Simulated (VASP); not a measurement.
## NaScSeS (a cell with a defect): single point with PBEsol

The system is NaScSeS (a cell with a defect).

```
Na Sc S Se
1.0
     1.93903    3.37588    0.06211
    -1.93584    3.37403    0.06675
    -0.00923   -2.11893    6.66201
Na Sc S Se
1 1 1 1
Direct
  0.05267 0.93041 0.99360
  0.52408 0.41474 0.47930
  0.21031 0.27926 0.69629
  0.77635 0.75323 0.27891
```

The cell was built by a generator and needn't be a form met in nature.

```yaml
Program: VASP 6.6.1
Task: single point
Functional: PBEsol
Potentials_or_basis: VASP PAW PBE potentials, release 64 (Na_pv, Sc_sv, S, Se)
Cutoff: 520 eV
k_mesh: 4 × 4 × 2
Occupations: fermi-dirac, width 0.1 eV
Spin: collinear spin, zero start
Starting_moments: "[0.0, 0.0, 0.0, 0.0] μB"
Dipole_correction: no
Further_INCAR_settings: ALGO = Normal; EDIFF = 1e-07; NBANDS = 27
```

| Quantity | Value |
| --- | --- |
| Pressure | 1.6 GPa |
| Largest force | 2.064 eV/Å |
| Band gap on the k mesh | 1.97 eV, indirect (least direct gap 2.59 eV) |
| Net moment | 0.00 μB per cell |
| Valence electrons inside the program's atomic spheres | Na 6.04; Sc 9.44; S 3.74; Se 3.98 |

Forces in eV/Å, atoms in the order of the input:
```
Na  -0.249  0.175 -0.395
Sc  -0.977  0.965  1.541
S    0.403 -0.600  0.118
Se   0.823 -0.540 -1.264
```

Stress tensor (GPa, compression positive):
```
 2.21 -1.70 -1.38
-1.70 -0.12 -0.41
-1.38 -0.41  2.81
```

Levels at points of the mesh, in eV from the valence-band top:
Spin up:
| k point | band 12 | band 13 | band 14 | band 15 | band 16 | band 17 | band 18 | band 19 |
| --- | --- | --- | --- | --- | --- | --- | --- | --- |
| (0.00, 0.00, 0.00) | -1.66 | -0.31 | -0.16 | 0.00 | 2.71 | 2.79 | 2.97 | 3.81 |
| (0.50, 0.00, 0.00) | -1.92 | -1.63 | -1.43 | -0.86 | 2.33 | 3.23 | 3.42 | 3.90 |
| (0.00, 0.50, 0.00) | -2.02 | -1.71 | -1.18 | -1.06 | 2.28 | 3.29 | 3.37 | 4.40 |
| (0.50, 0.50, 0.00) | -1.59 | -1.58 | -1.18 | -0.72 | 2.00 | 3.24 | 3.44 | 4.12 |
| (0.00, 0.00, 0.50) | -1.65 | -1.12 | -0.35 | -0.04 | 2.71 | 2.76 | 3.01 | 4.19 |
| (0.50, 0.00, 0.50) | -1.57 | -1.56 | -1.14 | -0.73 | 2.05 | 3.24 | 3.42 | 3.85 |
| (0.00, 0.50, 0.50) | -1.66 | -1.50 | -1.13 | -0.88 | 1.97 | 3.30 | 3.39 | 4.37 |
| (0.50, 0.50, 0.50) | -1.96 | -1.58 | -1.51 | -0.78 | 2.25 | 3.22 | 3.43 | 4.16 |
Spin down:
| k point | band 12 | band 13 | band 14 | band 15 | band 16 | band 17 | band 18 | band 19 |
| --- | --- | --- | --- | --- | --- | --- | --- | --- |
| (0.00, 0.00, 0.00) | -1.66 | -0.31 | -0.16 | 0.00 | 2.71 | 2.79 | 2.97 | 3.81 |
| (0.50, 0.00, 0.00) | -1.92 | -1.63 | -1.43 | -0.86 | 2.33 | 3.23 | 3.42 | 3.90 |
| (0.00, 0.50, 0.00) | -2.02 | -1.71 | -1.18 | -1.06 | 2.28 | 3.29 | 3.37 | 4.40 |
| (0.50, 0.50, 0.00) | -1.59 | -1.58 | -1.18 | -0.72 | 2.00 | 3.24 | 3.44 | 4.12 |
| (0.00, 0.00, 0.50) | -1.65 | -1.12 | -0.35 | -0.04 | 2.71 | 2.76 | 3.01 | 4.19 |
| (0.50, 0.00, 0.50) | -1.57 | -1.56 | -1.14 | -0.73 | 2.05 | 3.24 | 3.42 | 3.85 |
| (0.00, 0.50, 0.50) | -1.66 | -1.50 | -1.13 | -0.88 | 1.97 | 3.30 | 3.39 | 4.37 |
| (0.50, 0.50, 0.50) | -1.96 | -1.58 | -1.51 | -0.78 | 2.25 | 3.22 | 3.43 | 4.16 |

Wall time 120 s on 1 thread of Intel(R) Xeon(R) Platinum 8259CL CPU @ 2.50GHz (Skylake/Cascade Lake), on a shared host, peak memory 0.3 GiB.

Caveat: the k mesh is coarse (spacing up to 0.47 Å⁻¹), so the values aren't converged; the PAW data sets were made with another functional, which shifts forces and pressure a little. PBEsol gaps usually lie below the measured ones, often by a third to a half.
